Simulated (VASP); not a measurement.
OSZICAR of a VASP run on Sc:

**OSZICAR**
```
       N       E                     dE             d eps       ncg     rms          rms(c)
DAV:   1    -0.599083621799E+02   -0.59908E+02   -0.33528E-03  4096   0.231E-01    0.176E-01
DAV:   2    -0.599597316081E+02   -0.51369E-01   -0.22077E-01  3880   0.187E+00    0.140E+00
DAV:   3    -0.599066708643E+02    0.53061E-01   -0.16734E-01  3904   0.157E+00    0.630E-02
DAV:   4    -0.599073242493E+02   -0.65338E-03   -0.60409E-03  4072   0.262E-01    0.198E-02
DAV:   5    -0.599073521044E+02   -0.27855E-04   -0.42363E-04  3712   0.895E-02    0.155E-02
DAV:   6    -0.599073536689E+02   -0.15645E-05   -0.66362E-05  3288   0.431E-02    0.124E-02
DAV:   7    -0.599073516442E+02    0.20247E-05   -0.99704E-06  2664   0.194E-02    0.641E-03
DAV:   8    -0.599073513099E+02    0.33422E-06   -0.16967E-06  2240   0.848E-03
   1 F= -.59907351E+02 E0= -.59909201E+02  d E =0.555044E-02
```

### Question
Which electronic solver shows in the log?

### Answer
It is blocked Davidson (ALGO = Normal, or the opening steps of other solvers). The INCAR had ALGO = Normal.

### Question
Can the final energy be trusted as converged?

### Answer
Self-consistency was reached. It stopped with EDIFF = 1E-6, NELM = 100 (PBE GGA, plane waves, VASP's PBE PAW potentials (set 64)).

The cell is a thin slab with vacuum, built from Sc (hcp): (100) face.
